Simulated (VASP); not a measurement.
# HoO (P-6m2) in VASP: a series of runs

The runs below take HoO through single point, with PBEsol+U, r2SCAN+U.

Everything below comes from runs of VASP 6.6.1. Logs are shortened: lines on timing, memory, paths and dates and some standing lists are left out, and cuts for length are marked.

## Step 1: Starting point

The structure is hexagonal, space group P-6m2 (No. 187). Conventional cell: a = 3.064 Å, b = 3.064 Å, c = 2.990 Å, α = 90.00°, β = 90.00°, γ = 120.00°. Ho (site symmetry -6m2) is surrounded by 6 O at 2.32 Å. Around O (site symmetry -6m2) lie 6 Ho at 2.32 Å.

The cell comes from a database or a generator and needn't be the stable form of this composition.

## Step 2: Single point, PBEsol+U

The input, INCAR:

```
  PREC = Accurate
  ENCUT = 520
  EDIFF = 1E-6
  ISMEAR = 0
  SIGMA = 0.05
  LREAL = F
  LASPH = T
  NELM = 100
  ALGO = Normal
  ISIF = 2
  LWAVE = F
  LCHARG = F
  LMAXMIX = 6
  LDAU = T
  LDAUTYPE = 2
  LDAUL = 3 -1
  LDAUU = 7 0
  LDAUJ = 0 0
  LDAUPRINT = 1
  GGA = PS
  NBANDS = 20
```

The input, KPOINTS:

```
regular mesh
0
Gamma
  7 7 6
```

The input, POSCAR:

```
HoO
1.0
    3.0640300800      0.0000000000      0.0000000000
   -1.5320150400      2.6535278900      0.0000000000
    0.0000000000      0.0000000000      2.9903415500
Ho O
1 1
Direct
    0.0000000000      0.0000000000      0.0000000000
    0.6666666667      0.3333333333      0.5000000000
```

Potentials or basis: VASP PAW PBE potentials, release 64 (Ho, O).

Launch:

```console
> cat potpaw_PBE.64/Ho/POTCAR potpaw_PBE.64/O/POTCAR > POTCAR
> mpirun -np 1 vasp_std > vasp.out
```

OUTCAR:

```text
PREC = Accurate
   ENCUT = 520
   EDIFF = 1E-6
   ISMEAR = 0
   LREAL = F
   LASPH = T
   NELM = 100
   ISIF = 2
   GGA = PS

 ion  position               nearest neighbor table
   1  0.000  0.000  0.000-   2 2.32   2 2.32   2 2.32   2 2.32   2 2.32   2 2.32
   2  0.667  0.333  0.500-   1 2.32   1 2.32   1 2.32   1 2.32   1 2.32   1 2.32

  LATTYP: Found a hexagonal cell.
 ALAT       =     3.0640300800
 C/A-ratio  =     0.9759504548

  Lattice vectors:

 A1 = (   3.0640300800,   0.0000000000,   0.0000000000)
 A2 = (  -1.5320150400,   2.6535278900,   0.0000000000)
 A3 = (   0.0000000000,   0.0000000000,   2.9903415500)

Analysis of symmetry for initial positions (statically):
=====================================================================
 Subroutine PRICEL returns:
 Original cell was already a primitive cell.

 Routine SETGRP: Setting up the symmetry group for a
 hexagonal supercell.

 Subroutine GETGRP returns: Found 12 space group operations
 (whereof 12 operations were pure point group operations)
 out of a pool of 24 trial point group operations.

The static configuration has the point symmetry D_3h.

Analysis of symmetry for dynamics (positions and initial velocities):
=====================================================================
 Subroutine PRICEL returns:
 Original cell was already a primitive cell.

 Routine SETGRP: Setting up the symmetry group for a
 hexagonal supercell.

 Subroutine GETGRP returns: Found 12 space group operations
 (whereof 12 operations were pure point group operations)
 out of a pool of 24 trial point group operations.

The dynamic configuration has the point symmetry D_3h.

 Subroutine INISYM returns: Found 12 space group operations
 (whereof 12 operations are pure point group operations),
 and found     1 'primitive' translations

----------------------------------------------------------------------------------------

                                     Primitive cell

  volume of cell :      24.3129

  direct lattice vectors                    reciprocal lattice vectors
     3.064030080  0.000000000  0.000000000     0.326367553  0.188428394  0.000000000
    -1.532015040  2.653527890  0.000000000     0.000000000  0.376856789  0.000000000
     0.000000000  0.000000000  2.990341550     0.000000000  0.000000000  0.334409961

  length of vectors
     3.064030080  3.064030082  2.990341550     0.376856789  0.376856789  0.334409961

  position of ions in fractional coordinates (direct lattice)
     0.000000000  0.000000000  0.000000000
     0.666666667  0.333333333  0.500000000

  ion indices of the primitive-cell ions
   primitive index   ion index
                 1           1
                 2           2

----------------------------------------------------------------------------------------

 KPOINTS: regular mesh

[... 92 lines left out ...]
 LDA+U is selected, type is set to LDAUTYPE =  2
   angular momentum for each species LDAUL =     3   -1
   U (eV)           for each species LDAUU =   7.0  0.0
   J (eV)           for each species LDAUJ =   0.0  0.0
   GGA     = PS    functional components
   LHFCALC =     F    Hartree Fock is set to
   AEXX    =    0.0000 exact exchange contribution
   IVDW    =     0    specifies the selected vdW correction
   LEPSILON=     F    determine dielectric tensor
   LRPA    =     F    only Hartree local field effects (RPA)
 non-spin polarized calculation
 Gauss-broadening in eV      SIGMA  =   0.05
  energy-cutoff  :      520.00
  volume of cell :       24.31
 maximum number of plane-waves:       664
 NGX is ok and might be reduce to    24
   NGX = 11   NGY = 11   NGZ = 11

 number of electron      27.0000019 magnetization

 Free energy of the ion-electron system (eV)
  ---------------------------------------------------
  ext. energy  EPLUGINS =         0.00000000
  ---------------------------------------------------
  free energy    TOTEN  =        -7.15684062 eV

  energy without entropy =       -7.12010966  energy(sigma->0) =       -7.13847514

atom =   1  type =  1  l = 3

 onsite density matrix

spin component  1

  0.9858  0.0000  0.0000  0.0000 -0.0000  0.0000 -0.0000
  0.0000  0.1114  0.0000 -0.0000  0.0000  0.0000 -0.0000
  0.0000  0.0000  0.9908  0.0000 -0.0000  0.0000 -0.0000
  0.0000 -0.0000  0.0000  0.9880 -0.0000  0.0000  0.0000
 -0.0000  0.0000 -0.0000 -0.0000  0.9908 -0.0000  0.0000
  0.0000  0.0000  0.0000  0.0000 -0.0000  0.1114 -0.0000
 -0.0000 -0.0000 -0.0000  0.0000  0.0000 -0.0000  0.9876

spin component  2

  0.9858  0.0000  0.0000  0.0000 -0.0000  0.0000 -0.0000
  0.0000  0.1114  0.0000 -0.0000  0.0000  0.0000 -0.0000
  0.0000  0.0000  0.9908  0.0000 -0.0000  0.0000 -0.0000
  0.0000 -0.0000  0.0000  0.9880 -0.0000  0.0000  0.0000
 -0.0000  0.0000 -0.0000 -0.0000  0.9908 -0.0000  0.0000
  0.0000  0.0000  0.0000  0.0000 -0.0000  0.1114 -0.0000
 -0.0000 -0.0000 -0.0000  0.0000  0.0000 -0.0000  0.9876

 occupancies and eigenvectors

  o =  0.1114  v = -0.0000 -0.3679  0.0000 -0.0000 -0.0000  0.9299  0.0000  0.0000  0.0000  0.0000  0.0000  0.0000  0.0000  0.0000      0.0000  0.0000  0.0000  0.0000  0.0000  0.0000  0.0000  0.0000  0.0000  0.0000  0.0000  0.0000  0.0000  0.0000
  o =  0.1114  v =  0.0000  0.0000  0.0000  0.0000  0.0000  0.0000  0.0000 -0.0000 -0.3679  0.0000 -0.0000 -0.0000  0.9299  0.0000      0.0000  0.0000  0.0000  0.0000  0.0000  0.0000  0.0000  0.0000  0.0000  0.0000  0.0000  0.0000  0.0000  0.0000
  o =  0.1114  v = -0.0000  0.9299 -0.0000 -0.0000  0.0000  0.3679  0.0000  0.0000  0.0000  0.0000  0.0000  0.0000  0.0000  0.0000      0.0000  0.0000  0.0000  0.0000  0.0000  0.0000  0.0000  0.0000  0.0000  0.0000  0.0000  0.0000  0.0000  0.0000
  o =  0.1114  v =  0.0000  0.0000  0.0000  0.0000  0.0000  0.0000  0.0000 -0.0000  0.9299 -0.0000 -0.0000  0.0000  0.3679  0.0000      0.0000  0.0000  0.0000  0.0000  0.0000  0.0000  0.0000  0.0000  0.0000  0.0000  0.0000  0.0000  0.0000  0.0000
  o =  0.9858  v =  0.0000  0.0000  0.0000  0.0000  0.0000  0.0000  0.0000 -1.0000 -0.0000  0.0000 -0.0000 -0.0000 -0.0000 -0.0000      0.0000  0.0000  0.0000  0.0000  0.0000  0.0000  0.0000  0.0000  0.0000  0.0000  0.0000  0.0000  0.0000  0.0000
  o =  0.9858  v = -1.0000 -0.0000  0.0000 -0.0000 -0.0000 -0.0000 -0.0000  0.0000  0.0000  0.0000  0.0000  0.0000  0.0000  0.0000      0.0000  0.0000  0.0000  0.0000  0.0000  0.0000  0.0000  0.0000  0.0000  0.0000  0.0000  0.0000  0.0000  0.0000
  o =  0.9876  v =  0.0000  0.0000  0.0000  0.0000  0.0000  0.0000  0.0000  0.0000  0.0000 -0.0000 -0.0000  0.0000  0.0000 -1.0000      0.0000  0.0000  0.0000  0.0000  0.0000  0.0000  0.0000  0.0000  0.0000  0.0000  0.0000  0.0000  0.0000  0.0000
  o =  0.9876  v =  0.0000  0.0000 -0.0000 -0.0000  0.0000  0.0000 -1.0000  0.0000  0.0000  0.0000  0.0000  0.0000  0.0000  0.0000      0.0000  0.0000  0.0000  0.0000  0.0000  0.0000  0.0000  0.0000  0.0000  0.0000  0.0000  0.0000  0.0000  0.0000
  o =  0.9880  v = -0.0000  0.0000 -0.0000  1.0000  0.0000  0.0000 -0.0000  0.0000  0.0000  0.0000  0.0000  0.0000  0.0000  0.0000      0.0000  0.0000  0.0000  0.0000  0.0000  0.0000  0.0000  0.0000  0.0000  0.0000  0.0000  0.0000  0.0000  0.0000
  o =  0.9880  v =  0.0000  0.0000  0.0000  0.0000  0.0000  0.0000  0.0000 -0.0000  0.0000 -0.0000  1.0000  0.0000  0.0000 -0.0000      0.0000  0.0000  0.0000  0.0000  0.0000  0.0000  0.0000  0.0000  0.0000  0.0000  0.0000  0.0000  0.0000  0.0000
  o =  0.9908  v =  0.0000  0.0000  0.0000  0.0000  0.0000  0.0000  0.0000  0.0000  0.0000 -0.0000  0.0000 -1.0000 -0.0000 -0.0000      0.0000  0.0000  0.0000  0.0000  0.0000  0.0000  0.0000  0.0000  0.0000  0.0000  0.0000  0.0000  0.0000  0.0000
  o =  0.9908  v =  0.0000  0.0000 -0.0000  0.0000 -1.0000 -0.0000 -0.0000  0.0000  0.0000  0.0000  0.0000  0.0000  0.0000  0.0000      0.0000  0.0000  0.0000  0.0000  0.0000  0.0000  0.0000  0.0000  0.0000  0.0000  0.0000  0.0000  0.0000  0.0000
  o =  0.9908  v = -0.0000 -0.0000 -1.0000 -0.0000  0.0000 -0.0000  0.0000  0.0000  0.0000  0.0000  0.0000  0.0000  0.0000  0.0000      0.0000  0.0000  0.0000  0.0000  0.0000  0.0000  0.0000  0.0000  0.0000  0.0000  0.0000  0.0000  0.0000  0.0000
  o =  0.9908  v =  0.0000  0.0000  0.0000  0.0000  0.0000  0.0000  0.0000 -0.0000 -0.0000 -1.0000 -0.0000  0.0000 -0.0000  0.0000      0.0000  0.0000  0.0000  0.0000  0.0000  0.0000  0.0000  0.0000  0.0000  0.0000  0.0000  0.0000  0.0000  0.0000

 number of electron      27.0000023 magnetization

 Free energy of the ion-electron system (eV)
  ---------------------------------------------------
  ext. energy  EPLUGINS =         0.00000000
  ---------------------------------------------------
  free energy    TOTEN  =       -10.56727769 eV

  energy without entropy =      -10.55653071  energy(sigma->0) =      -10.56190420

 E-fermi :   6.6042     XC(G=0): -13.0887

 val. band max:        6.5914855052   @ k =   0.4286   0.1429   0.3333
 cond. band min:       6.6054192561   @ k =   0.4286   0.0000   0.3333
 fundamental gap:      0.0139337509
 Fermi energy:         6.6042313394

 k-point     1 :       0.0000    0.0000    0.0000
  band No.  band energies     occupation
      1     -41.3547      2.00000
      2     -15.9373      2.00000
      3     -15.8131      2.00000
      4     -15.8131      2.00000
      5     -14.1820      2.00000
      6       0.7488      2.00000
[... 541 lines left out ...]
     19      12.9147      0.00000
     20      14.5478      0.00000

 [... further k-points ...]

------------------------ aborting loop because EDIFF is reached ----------------------------------------

  FORCE on cell =-STRESS in cart. coord.  units (eV):
  Direction    XX          YY          ZZ          XY          YZ          ZX
  --------------------------------------------------------------------------------------
  -------------------------------------------------------------------------------------
  Total        4.0117614      4.0117614      2.5416260      0.0000000      0.0000000     -0.0000000
  in kB      264.3675827    264.3675832    167.4884069      0.0000000      0.0000000     -0.0000000
  external PRESSURE =     232.0745243 kB  Pullay stress =       0.0000000 kB

 VOLUME and BASIS-vectors are now :
 -----------------------------------------------------------------------------
  energy-cutoff  :      520.00
  volume of cell :       24.31
      direct lattice vectors                 reciprocal lattice vectors
     3.064030080  0.000000000  0.000000000     0.326367553  0.188428394  0.000000000
    -1.532015040  2.653527890  0.000000000     0.000000000  0.376856789  0.000000000
     0.000000000  0.000000000  2.990341550     0.000000000  0.000000000  0.334409961

 POSITION                                       TOTAL-FORCE (eV/Angst)
 -----------------------------------------------------------------------------------
      0.00000      0.00000      0.00000         0.000000      0.000000      0.000000
      1.53202      0.88451      1.49517        -0.000000      0.000000      0.000000
 -----------------------------------------------------------------------------------
    total drift:                               -0.000000      0.000000      0.000000

  FREE ENERGIE OF THE ION-ELECTRON SYSTEM (eV)
  ---------------------------------------------------
  free  energy   TOTEN  =       -10.5672776922 eV

  energy  without entropy=      -10.5565307075  energy(sigma->0) =      -10.56190420
```

Wall time 79 s (1 thread of AMD EPYC, shared host); peak memory 0.12 GiB.

Results:

* Free energy: -10.5673 eV
* Pressure: 23.2 GPa
* Band gap on the k mesh: none (metal or under the smearing width)

Eigenvalues of the final occupation matrices:
| site | spin | trace | eigenvalues |
| --- | --- | --- | --- |
| site 1 f | 1 | 5.17 | 0.11 0.11 0.99 0.99 0.99 0.99 0.99 |
| site 1 f | 2 | 5.17 | 0.11 0.11 0.99 0.99 0.99 0.99 0.99 |

Caveat: the PAW data sets were made with another functional, which shifts forces and pressure a little; an odd number of electrons without spin polarisation forces a metal; a magnetic or distorted state may lie lower; the run has no spin polarisation; U without spin polarisation on a metal has little footing.

## Step 3: Single point, PBEsol+U

The input, INCAR:

```
SYSTEM = HoO
PREC = Accurate
ENCUT = 520
EDIFF = 1E-7
ISMEAR = 0
SIGMA = 0.05
LREAL = .False.
LASPH = .True.
NELM = 150
ALGO = Normal
ISIF = 2
LWAVE = .False.
LCHARG = .False.
LMAXMIX = 6
LDAU = .True.
LDAUTYPE = 2
LDAUL = 3 -1
LDAUU = 2 0
LDAUJ = 0 0
LDAUPRINT = 1
GGA = PS
```

The input, KPOINTS:

```
Automatic mesh
0
Gamma
  7 7 6
  0 0 0
```

POSCAR is that of step 2.

Potentials or basis: VASP PAW PBE potentials, release 64 (Ho, O).

Launch:

```console
> cat potpaw_PBE.64/Ho/POTCAR potpaw_PBE.64/O/POTCAR > POTCAR
> mpirun -np 1 vasp_std > vasp.out
```

Wall time 44 s (1 thread of Intel Xeon Platinum 8259CL at 2.50GHz (Skylake/Cascade Lake), shared host); peak memory 0.15 GiB.

The run converged. Its results:

| Item | Value |
| --- | --- |
| Free energy | -12.6605 eV |
| Pressure | 19.6 GPa |
| Band gap on the k mesh | none (metal or under the smearing width) |

Stress tensor (GPa, compression positive):
```
23.08  0.00  0.00
 0.00 23.08  0.00
 0.00  0.00 12.72
```

Levels at points of the mesh, in eV from the Fermi level:
```csv
k point,band 10,band 11,band 12,band 13,band 14,band 15,band 16,band 17
"(0.00, 0.00, 0.00)",-0.81,-0.77,-0.77,-0.17,-0.08,-0.08,0.20,2.20
"(0.00, 0.00, 0.50)",-0.63,-0.63,-0.43,-0.17,0.20,0.20,3.47,3.55
```

Eigenvalues of the final occupation matrices:
```csv
site,spin,trace,eigenvalues
site 1 f,1,5.27,0.32 0.32 0.81 0.93 0.96 0.97 0.97
site 1 f,2,5.27,0.32 0.32 0.81 0.93 0.96 0.97 0.97
```

Caveat: the PAW data sets were made with another functional, which shifts forces and pressure a little; an odd number of electrons without spin polarisation forces a metal; a magnetic or distorted state may lie lower; the run has no spin polarisation; U without spin polarisation on a metal has little footing. Spin polarisation is off, so any magnetic state and its effect on volume and gap are missing.

## Step 4: Single point, r2SCAN+U

The input, INCAR:

```
PREC = Accurate ; ENCUT = 520
EDIFF = 1E-7 ; ISMEAR = 0
SIGMA = 0.05 ; LREAL = False
LASPH = True ; NELM = 100
ALGO = Normal ; ISIF = 2
LWAVE = False ; LCHARG = False
LMAXMIX = 6 ; LDAU = True
LDAUTYPE = 2 ; LDAUL = 3 -1
LDAUU = 4 0 ; LDAUJ = 0 0
LDAUPRINT = 1 ; METAGGA = R2SCAN
LMIXTAU = True
```

The input, KPOINTS:

```
regular mesh
0
Gamma
  7 7 6
```

POSCAR is that of step 3.

Launch:

```console
> cat potpaw_PBE.64/Ho/POTCAR potpaw_PBE.64/O/POTCAR > POTCAR
> mpirun -np 1 vasp_std > vasp.out
```

Run time: 51 s. Hardware: 1 thread of Intel Xeon 6975P-C (Granite Rapids), shared host; peak memory 0.16 GiB.

Results (log left out):

```
Free energy            : -41.3249 eV
Pressure               : 27.9 GPa
Band gap on the k mesh : none (metal or under the smearing width)
```

Stress tensor (GPa, compression positive):
```
31.92  0.00  0.00
 0.00 31.92  0.00
 0.00  0.00 19.80
```

Levels at points of the mesh, in eV from the Fermi level:
| k point | band 12 | band 13 | band 14 | band 15 | band 16 | band 17 |
| --- | --- | --- | --- | --- | --- | --- |
| (0.00, 0.00, 0.00) | -2.68 | -1.71 | -1.61 | 0.02 | 0.02 | 1.64 |
| (0.00, 0.00, 0.50) | -2.68 | -2.29 | 0.24 | 0.24 | 2.66 | 2.72 |

Eigenvalues of the final occupation matrices:
```tsv
site	spin	trace	eigenvalues
site 1 f	1	5.24	0.17 0.17 0.97 0.98 0.98 0.99 0.99
site 1 f	2	5.24	0.17 0.17 0.97 0.98 0.98 0.99 0.99
```

Caveat: the PAW data sets were made with another functional, which shifts forces and pressure a little; an odd number of electrons without spin polarisation forces a metal; a magnetic or distorted state may lie lower; the run has no spin polarisation; U without spin polarisation on a metal has little footing.

## Step 5: Single point, r2SCAN+U

The input, INCAR:

```
SYSTEM = HoO
ALGO     = Normal         ! electronic algorithm
EDIFF    = 1E-6           ! SCF threshold, eV
ENCUT    = 520            ! plane-wave cutoff, eV
ISIF     = 2              ! what is computed and relaxed
ISMEAR   = 0              ! smearing method
LASPH    = .True.         ! aspherical terms in the spheres
LCHARG   = .False.        ! write CHGCAR
LDAU     = .True.         ! DFT+U
LDAUJ    = 0 0          
LDAUL    = 3 -1           ! shell
LDAUPRINT= 1            
LDAUTYPE = 2            
LDAUU    = 2 0            ! U, eV
LMAXMIX  = 6              ! l up to which the mixer works
LMIXTAU  = .True.       
LREAL    = .False.        ! projectors in reciprocal space
LWAVE    = .False.        ! write WAVECAR
METAGGA  = R2SCAN         ! meta-GGA
NBANDS   = 20             ! bands
NELM     = 150            ! most SCF steps
PREC     = Accurate       ! precision mode
SIGMA    = 0.05           ! smearing width, eV
```

The input, KPOINTS:

```
k-points
0
Gamma
  7 7 6
  0 0 0
```

POSCAR is that of step 4.

Launch:

```console
> cat potpaw_PBE.64/Ho/POTCAR potpaw_PBE.64/O/POTCAR > POTCAR
> mpirun -np 1 vasp_std > vasp.out
```

It took 65 s on 1 thread of Intel Xeon 6975P-C (Granite Rapids), shared host; peak memory 0.16 GiB.

Results (log left out):

| Property | Result |
| --- | --- |
| Free energy | -43.5391 eV |
| Pressure | 30.6 GPa |
| Band gap on the k mesh | none (metal or under the smearing width) |

Stress tensor (GPa, compression positive):
```
32.04  0.00  0.00
 0.00 32.04  0.00
 0.00  0.00 27.77
```

Levels at points of the mesh, in eV from the Fermi level:
```tsv
k point	band 10	band 11	band 12	band 13	band 14	band 15	band 16	band 17	band 18	band 19
(0.00, 0.00, 0.00)	-2.42	-2.42	-1.51	-1.31	-1.31	-0.44	1.17	2.38	5.18	5.18
(0.00, 0.00, 0.50)	-2.34	-2.34	-0.97	-0.97	-0.30	0.58	3.16	3.16	3.26	6.04
```

Eigenvalues of the final occupation matrices:
```tsv
site	spin	trace	eigenvalues
site 1 f	1	5.21	0.02 0.27 0.98 0.98 0.98 0.99 0.99
site 1 f	2	5.21	0.02 0.27 0.98 0.98 0.98 0.99 0.99
```

Caveat: the pressure on the cell as given is tens of GPa; the PAW data sets were made with another functional, which shifts forces and pressure a little; an odd number of electrons without spin polarisation forces a metal; a magnetic or distorted state may lie lower; the run has no spin polarisation; U without spin polarisation on a metal has little footing. The run has no spin-orbit coupling, so splittings on Ho are missing.

## Step 6: Overview

```tsv
level	U	gap on the mesh (eV)	pressure (GPa)
PBEsol+U	Ho f U = 7 eV	none	23.2
PBEsol+U	Ho f U = 2 eV	none	19.6
r2SCAN+U	Ho f U = 4 eV	none	27.9
r2SCAN+U	Ho f U = 2 eV	none	30.6
```

Alike in all rows: task single point; potentials or basis VASP PAW PBE potentials, release 64 (Ho, O); no spin polarisation; cell as given; k mesh 7 × 7 × 6; cutoff (eV) 520; smearing gaussian 0.05 eV.

Every run on the cell as given and a fine mesh finds a metal. The pressure there spans 19.6 GPa (PBEsol+U) to 30.6 GPa (r2SCAN+U); a positive pressure means that this level wants a larger cell, a negative one a smaller.

Caveats: the PAW data sets were made with another functional, which shifts forces and pressure a little; an odd number of electrons without spin polarisation forces a metal; a magnetic or distorted state may lie lower; the run has no spin polarisation; U without spin polarisation on a metal has little footing; the pressure on the cell as given is tens of GPa (some runs).

Total energies depend on the potentials used, so only differences within one code and one set of settings carry meaning.
